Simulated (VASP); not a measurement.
# Co3SbS4 (I-42m) in VASP: further runs

One crystal, Co3SbS4, is run at these levels: r2SCAN; tasks: single point.

Program: VASP 6.6.1. These are calculated values, not measurements. Logs are shortened: lines on timing, memory, paths and dates and some standing lists are left out, and cuts for length are marked.

## Step 1: The crystal as given

It takes space group I-42m (No. 121, tetragonal). The conventional cell has a = 5.282 Å, b = 5.282 Å, c = 9.958 Å, α = 90.00°, β = 90.00°, γ = 90.00°. Co (site symmetry -42m) is surrounded by 4 S at 2.14 Å. Co (site symmetry -4) is surrounded by 4 S at 2.16 Å. Around Sb (site symmetry -42m) lie 4 S at 2.61 Å. S (site symmetry m) has 3 Co at 2.14 to 2.16 Å as nearest neighbours.

The cell was built by a generator and needn't be a form met in nature.

## Step 2: Single point, r2SCAN

File POSCAR:

```
Co3SbS4
1.0
    0.0000000000      5.2820335898      0.0000000000
    5.2820335898      0.0000000000      0.0000000000
    2.6410167949      2.6410167949     -4.9788949678
Co Sb S
3 1 4
Direct
    0.5000000000      0.5000000000      0.0000000000
    0.7500000000      0.2500000000      0.5000000000
    0.2500000000      0.7500000000      0.5000000000
    0.0000000000      0.0000000000      0.0000000000
    0.4353557073      0.4353557073      0.7084902528
    0.5646442927      0.1438459602      0.2915097472
    0.8561540398      0.8561540398      0.7084902528
    0.1438459602      0.5646442927      0.2915097472
```

File INCAR.step1:

```
ALGO = Normal ; EDIFF = 1E-4
ENCUT = 520 ; GGA = PE
ISMEAR = 1 ; LASPH = True
LCHARG = False ; LREAL = False
LWAVE = True ; NBANDS = 38
NELM = 100 ; PREC = Accurate
SIGMA = 0.1363
```

File INCAR.step2:

```
ALGO = Normal ; EDIFF = 1E-7
ENCUT = 520 ; ISIF = 2
ISMEAR = 1 ; ISTART = 1
LASPH = True ; LCHARG = False
LMIXTAU = True ; LREAL = False
LWAVE = False ; METAGGA = R2SCAN
NBANDS = 38 ; NELM = 100
PREC = Accurate ; SIGMA = 0.1363
```

File KPOINTS:

```
k-points
0
Gamma
  4 4 4
```

Potentials or basis: VASP PAW PBE potentials, release 64 (Co, Sb, S).

Started as:

```
$ cat potpaw_PBE.64/Co/POTCAR potpaw_PBE.64/Sb/POTCAR potpaw_PBE.64/S/POTCAR > POTCAR
$ cp INCAR.step1 INCAR
$ mpirun -np 1 vasp_std > vasp.out
$ cp INCAR.step2 INCAR
$ mpirun -np 1 vasp_std > vasp.out
```

OUTCAR:

```text
EDIFF = 1E-7
   ENCUT = 520
   ISIF = 2
   ISMEAR = 1
   ISTART = 1
   LASPH = True
   LREAL = False
   METAGGA = R2SCAN
   NELM = 100
   PREC = Accurate

 ion  position               nearest neighbor table
   1  0.500  0.500  0.000-   7 2.14   6 2.14   8 2.14   5 2.14
   2  0.750  0.250  0.500-   6 2.16   5 2.16   7 2.16   8 2.16
   3  0.250  0.750  0.500-   8 2.16   5 2.16   7 2.16   6 2.16
   4  0.000  0.000  0.000-   5 2.61   6 2.61   8 2.61   7 2.61
   5  0.435  0.435  0.708-   1 2.14   2 2.16   3 2.16   4 2.61
   6  0.565  0.144  0.292-   1 2.14   2 2.16   3 2.16   4 2.61
   7  0.856  0.856  0.708-   1 2.14   2 2.16   3 2.16   4 2.61
   8  0.144  0.565  0.292-   1 2.14   3 2.16   2 2.16   4 2.61

  LATTYP: Found a body centered tetragonal cell.
 ALAT       =     5.2820335898
 C/A-ratio  =     1.8852189723

  Lattice vectors:

 A1 = (  -2.6410167949,   2.6410167949,   4.9788949678)
 A2 = (   2.6410167949,  -2.6410167949,   4.9788949678)
 A3 = (   2.6410167949,   2.6410167949,  -4.9788949678)

Analysis of symmetry for initial positions (statically):
=====================================================================
 Subroutine PRICEL returns:
 Original cell was already a primitive cell.

 Routine SETGRP: Setting up the symmetry group for a
 body centered tetragonal supercell.

 Subroutine GETGRP returns: Found  8 space group operations
 (whereof  8 operations were pure point group operations)
 out of a pool of 16 trial point group operations.

The static configuration has the point symmetry D_2d.

Analysis of symmetry for dynamics (positions and initial velocities):
=====================================================================
 Subroutine PRICEL returns:
 Original cell was already a primitive cell.

 Routine SETGRP: Setting up the symmetry group for a
 body centered tetragonal supercell.

 Subroutine GETGRP returns: Found  8 space group operations
 (whereof  8 operations were pure point group operations)
 out of a pool of 16 trial point group operations.

The dynamic configuration has the point symmetry D_2d.

 Subroutine INISYM returns: Found  8 space group operations
 (whereof  8 operations are pure point group operations),
 and found     1 'primitive' translations

----------------------------------------------------------------------------------------

                                     Primitive cell

  volume of cell :     138.9106

  direct lattice vectors                    reciprocal lattice vectors
     0.000000000  5.282033590  0.000000000     0.000000000  0.189321022  0.100423890
     5.282033590  0.000000000  0.000000000     0.189321022  0.000000000  0.100423890
     2.641016795  2.641016795 -4.978894968     0.000000000  0.000000000 -0.200847780

  length of vectors
     5.282033590  5.282033590  6.224093068     0.214306806  0.214306806  0.200847780

  position of ions in fractional coordinates (direct lattice)
     0.500000000  0.500000000  0.000000000
     0.750000000  0.250000000  0.500000000
     0.250000000  0.750000000  0.500000000
     0.000000000  0.000000000  0.000000000
     0.435355707  0.435355707  0.708490253
     0.564644293  0.143845960  0.291509747
     0.856154040  0.856154040  0.708490253
     0.143845960  0.564644293  0.291509747

  ion indices of the primitive-cell ions
   primitive index   ion index
                 1           1
                 2           2
                 3           3
                 4           4
                 5           5
                 6           6
                 7           7
                 8           8

----------------------------------------------------------------------------------------

 KPOINTS: k-points

Automatic generation of k-mesh.
 Grid dimensions read from file:
 generate k-points for:    4    4    4

 Generating k-lattice:

  Cartesian coordinates                     Fractional coordinates (reciprocal lattice)
     0.000000000  0.047330256  0.025105972     0.250000000  0.000000000  0.000000000
     0.047330256  0.000000000  0.025105972     0.000000000  0.250000000  0.000000000
     0.000000000  0.000000000 -0.050211945     0.000000000  0.000000000  0.250000000

  Length of vectors
     0.053576702  0.053576702  0.050211945

  Shift w.r.t. Gamma in fractional coordinates (k-lattice)
     0.000000000  0.000000000  0.000000000

 Subroutine IBZKPT returns following result:
 ===========================================

 Found     13 irreducible k-points:

 Following reciprocal coordinates:
            Coordinates               Weight
  0.000000  0.000000  0.000000      1.000000
  0.250000  0.000000  0.000000      8.000000
  0.500000  0.000000  0.000000      4.000000
  0.250000  0.250000  0.000000      8.000000
  0.500000  0.250000  0.000000     16.000000
 -0.250000  0.250000  0.000000      4.000000
  0.500000  0.500000  0.000000      2.000000
  0.000000  0.000000  0.250000      2.000000
  0.500000  0.000000  0.250000      4.000000
 -0.250000  0.000000  0.250000      8.000000
  0.500000  0.500000  0.250000      2.000000
 -0.250000 -0.250000  0.250000      4.000000
  0.000000  0.000000  0.500000      1.000000
   k-points           NKPTS =     13   k-points in BZ     NKDIM =     13   number of bands    NBANDS=     38
   number of dos      NEDOS =    301   number of ions     NIONS =      8
   total plane-waves  NPLWV =  76800
   dimension x,y,z NGX =    40 NGY =   40 NGZ =   48
   dimension x,y,z NGXF=    80 NGYF=   80 NGZF=   96
   ions per type =               3   1   4
   NGX,Y,Z   is equivalent  to a cutoff of  12.59, 12.59, 12.82 a.u.
   NGXF,Y,Z  is equivalent  to a cutoff of  25.18, 25.18, 25.64 a.u.
 SYSTEM =  unknown system
   PREC   = accura    normal or accurate (medium, high low for compatibility)
   ISTART =      1    job   : 0-new  1-cont  2-samecut
   ICHARG =      0    charge: 1-file 2-atom 10-const
   ISPIN  =      1    spin polarized calculation?
   LNONCOLLINEAR =      F non collinear calculations
   LSORBIT =      F    spin-orbit coupling
   LASPH  =      T    aspherical Exc in radial PAW
   ENCUT  =  520.0 eV  38.22 Ry    6.18 a.u.   9.82  9.82 11.57*2*pi/ulx,y,z
   NELM   =    100;   NELMIN=  2; NELMDL=  0     # of ELM steps
   EDIFF  = 0.1E-06   stopping-criterion for ELM
   LREAL  =      F    real-space projection
   EDIFFG = 0.1E-05   stopping-criterion for IOM
   NSW    =      0    number of steps for IOM
   IBRION =     -1    ionic relax: 0-MD 1-quasi-New 2-CG
   NFREE  =      0    steps in history (QN), initial steepest desc. (CG)
   ISIF   =      2    stress and relaxation
   ISYM   =      2    0-nonsym 1-usesym 2-fastsym
   POTIM  = 0.5000    time-step for ionic-motion
   TEBEG  =    0.0;   TEEND  =   0.0 temperature during run
   PSTRESS=    0.0 pullay stress
   NELECT =      56.0000    total number of electrons
   NUPDOWN=      -1.0000    fix difference up-down
   EMIN   =  10.00;   EMAX   =-10.00  energy-range for DOS
   EFERMI =   0.00;   METHOD = LEGACY
   ISMEAR =     1;   SIGMA  =   0.14  broadening in eV -4-tet -1-fermi 0-gaus
   EFERMI_NEDOS =   21; number of points for ismear=-14 and -15
   IALGO  =     38    algorithm
   IMIX   =      4    mixing-type and parameters
     AMIX     =   0.40;   BMIX     =  1.00
     AMIX_MAG =   1.60;   BMIX_MAG =  1.00
  volume/ion in A,a.u.               =      17.36       117.18
  Fermi-wavevector in a.u.,A,eV,Ry     =   1.209370  2.285377 19.899542  1.462575
  Thomas-Fermi vector in A             =   2.344949
   LORBIT       =      0    0 simple, 1 ext, 2 COOP (PROOUT), +10 PAW based schemes
   METAGGA = R2SCAN    functional components
   LHFCALC =     F    Hartree Fock is set to
   AEXX    =    0.0000 exact exchange contribution
   IVDW    =     0    specifies the selected vdW correction
   LEPSILON=     F    determine dielectric tensor
   LRPA    =     F    only Hartree local field effects (RPA)
 non-spin polarized calculation
 Methfessel and Paxton  Order N= 1 SIGMA  =   0.14
  energy-cutoff  :      520.00
  volume of cell :      138.91
 maximum number of plane-waves:      3766
   NGX = 19   NGY = 19   NGZ = 23

 number of electron      55.9999989 magnetization

 Free energy of the ion-electron system (eV)
  ---------------------------------------------------
  ext. energy  EPLUGINS =         0.00000000
  ---------------------------------------------------
  free energy    TOTEN  =       -98.32198035 eV

  energy without entropy =      -98.31257091  energy(sigma->0) =      -98.31884387

 E-fermi :   7.2691     XC(G=0): -11.1862

 val. band max:        7.2533208736   @ k =   0.5000   0.5000   0.2500
 cond. band min:       7.2691094348   @ k =   0.5000   0.5000   0.0000
 fundamental gap:      0.0157885613
 Fermi energy:         7.2691010062

 k-point     1 :       0.0000    0.0000    0.0000
  band No.  band energies     occupation
      1      -9.0378      2.00000
      2      -7.1075      2.00000
      3      -7.1075      2.00000
      4      -7.0984      2.00000
      5      -2.7289      2.00000
      6       0.2377      2.00000
[... 30 lines left out ...]
     37      12.3476      0.00000
     38      13.9466      0.00000

 k-point     2 :       0.2500    0.0000    0.0000
  band No.  band energies     occupation
      1      -8.7699      2.00000
      2      -7.3840      2.00000
      3      -7.2443      2.00000
      4      -7.1106      2.00000
      5      -2.6695      2.00000
      6       0.4105      2.00000
[... 30 lines left out ...]
     37      13.0067      0.00000
     38      13.2320      0.00000
[... 408 lines left out ...]
     37      12.5807      0.00000
     38      13.5509      0.00000

 k-point    13 :       0.0000    0.0000    0.5000
  band No.  band energies     occupation
      1      -8.2962      2.00000
      2      -8.0662      2.00000
      3      -7.1350      2.00000
      4      -7.1350      2.00000
      5      -3.1306      2.00000
      6       0.5130      2.00000
[... 30 lines left out ...]
     37      12.7689      0.00000
     38      12.8041      0.00000

------------------------ aborting loop because EDIFF is reached ----------------------------------------

  FORCE on cell =-STRESS in cart. coord.  units (eV):
  Direction    XX          YY          ZZ          XY          YZ          ZX
  --------------------------------------------------------------------------------------
  -------------------------------------------------------------------------------------
  Total        0.0404840      0.0404840      0.0565463      0.0000000     -0.0000000      0.0000000
  in kB        0.4669379      0.4669379      0.6521983      0.0000000     -0.0000000      0.0000000
  external PRESSURE =       0.5286914 kB  Pullay stress =       0.0000000 kB

 VOLUME and BASIS-vectors are now :
 -----------------------------------------------------------------------------
  energy-cutoff  :      520.00
  volume of cell :      138.91
      direct lattice vectors                 reciprocal lattice vectors
     0.000000000  5.282033590  0.000000000     0.000000000  0.189321022  0.100423890
     5.282033590  0.000000000  0.000000000     0.189321022  0.000000000  0.100423890
     2.641016795  2.641016795 -4.978894968     0.000000000  0.000000000 -0.200847780

 POSITION                                       TOTAL-FORCE (eV/Angst)
 -----------------------------------------------------------------------------------
      2.64102      2.64102      0.00000         0.000000      0.000000      0.000000
      2.64102      5.28203     -2.48945         0.000000     -0.000000      0.000000
      5.28203      2.64102     -2.48945        -0.000000      0.000000      0.000000
      0.00000      0.00000      0.00000         0.000000      0.000000      0.000000
      4.17070      4.17070     -3.52750        -0.007449     -0.007449      0.001976
      1.52968      3.75235     -1.45140        -0.007449      0.007449     -0.001976
      6.39337      6.39337     -3.52750         0.007449      0.007449      0.001976
      3.75235      1.52968     -1.45140         0.007449     -0.007449     -0.001976
 -----------------------------------------------------------------------------------
    total drift:                               -0.000072     -0.000072      0.000041

  FREE ENERGIE OF THE ION-ELECTRON SYSTEM (eV)
  ---------------------------------------------------
  free  energy   TOTEN  =       -98.3219803490 eV

  energy  without entropy=      -98.3125709127  energy(sigma->0) =      -98.31884387
```

Run time: 4.2 min. Hardware: 1 thread of Intel Xeon Platinum 8375C at 2.90GHz (Ice Lake), shared host; peak memory 0.32 GiB.

What came out:

| Quantity | Value |
| --- | --- |
| Free energy | -98.3220 eV |
| Pressure | 0.1 GPa |
| Largest force | 0.011 eV/Å |
| Band gap on the k mesh | none (metal or under the smearing width) |

Forces in eV/Å, atoms in the order of the input:
```
Co   0.000  0.000  0.000
Co   0.000  0.000  0.000
Co   0.000  0.000  0.000
Sb   0.000  0.000  0.000
S   -0.007 -0.007  0.002
S   -0.007  0.007 -0.002
S    0.007  0.007  0.002
S    0.007 -0.007 -0.002
```

Levels at points of the mesh, in eV from the Fermi level:
```csv
k point,band 25,band 26,band 27,band 28,band 29,band 30,band 31,band 32
"(0.00, 0.00, 0.00)",-0.87,-0.80,-0.80,-0.23,0.03,1.61,1.76,1.76
"(0.50, 0.00, 0.00)",-0.91,-0.53,-0.46,-0.19,-0.09,0.45,0.46,1.09
"(0.50, 0.50, 0.00)",-0.51,-0.51,-0.14,0.00,0.22,0.38,0.60,1.47
"(0.00, 0.00, 0.50)",-0.48,-0.21,-0.21,-0.08,0.08,0.30,0.30,0.80
```

Caveat: the PAW data sets were made with another functional, which shifts forces and pressure a little; the run has no spin polarisation. Spin polarisation is off, so any magnetic state and its effect on volume and gap are missing.

## Step 3: Single point, r2SCAN

File POSCAR:

```
Co3SbS4
1.0
    0.0000000000      5.2820304103      0.0000000000
    5.2820304103      0.0000000000      0.0000000000
    2.6410152052      2.6410152052     -4.9788951002
Co Sb S
3 1 4
Direct
    0.5000000000      0.5000000000      0.0000000000
    0.7500000000      0.2500000000      0.5000000000
    0.2500000000      0.7500000000      0.5000000000
    0.0000000000      0.0000000000      0.0000000000
    0.4353552389      0.4353552389      0.7084908312
    0.5646447611      0.1438460701      0.2915091688
    0.8561539299      0.8561539299      0.7084908312
    0.1438460701      0.5646447611      0.2915091688
```

File INCAR.step1:

```
ALGO = Normal ; EDIFF = 1E-4
ENCUT = 520 ; GGA = PE
ISMEAR = 1 ; LASPH = T
LCHARG = F ; LREAL = F
LWAVE = T ; NBANDS = 38
NELM = 100 ; PREC = Accurate
SIGMA = 0.1363
```

File INCAR.step2:

```
ALGO = Normal ; EDIFF = 1E-6
ENCUT = 520 ; ISIF = 2
ISMEAR = 1 ; ISTART = 1
LASPH = T ; LCHARG = T
LELF = T ; LMIXTAU = T
LREAL = F ; LVHAR = T
LWAVE = F ; METAGGA = R2SCAN
NBANDS = 38 ; NELM = 100
PREC = Accurate ; SIGMA = 0.1363
```

KPOINTS is that of step 2.

Potentials or basis: VASP PAW PBE potentials, release 64 (Co, Sb, S).

Started as:

```
$ cat potpaw_PBE.64/Co/POTCAR potpaw_PBE.64/Sb/POTCAR potpaw_PBE.64/S/POTCAR > POTCAR
$ cp INCAR.step1 INCAR
$ mpirun -np 1 vasp_std > vasp.out
$ cp INCAR.step2 INCAR
$ mpirun -np 1 vasp_std > vasp.out
```

It took 4.1 min on 1 thread of Intel Xeon Platinum 8375C at 2.90GHz (Ice Lake), shared host; peak memory 0.32 GiB.

The run converged. Its results:

| Property | Result |
| --- | --- |
| Free energy | -98.3220 eV |
| Pressure | 0.1 GPa |
| Largest force | 0.011 eV/Å |
| Band gap on the k mesh | none (metal or under the smearing width) |

Forces in eV/Å, atoms in the order of the input:
```
Co   0.000  0.000  0.000
Co   0.000  0.000  0.000
Co   0.000  0.000  0.000
Sb   0.000  0.000  0.000
S   -0.007 -0.007  0.002
S   -0.007  0.007 -0.002
S    0.007  0.007  0.002
S    0.007 -0.007 -0.002
```

Levels at points of the mesh, in eV from the Fermi level:
```tsv
k point	band 26	band 27	band 28	band 29	band 30	band 31
(0.00, 0.00, 0.00)	-0.80	-0.80	-0.23	0.03	1.61	1.76
(0.50, 0.00, 0.00)	-0.53	-0.46	-0.19	-0.09	0.45	0.46
(0.50, 0.50, 0.00)	-0.51	-0.14	0.00	0.22	0.38	0.60
(0.00, 0.00, 0.50)	-0.21	-0.21	-0.08	0.08	0.30	0.30
```

Caveat: the PAW data sets were made with another functional, which shifts forces and pressure a little; the run has no spin polarisation. The run has no spin-orbit coupling, so splittings on Sb are missing.
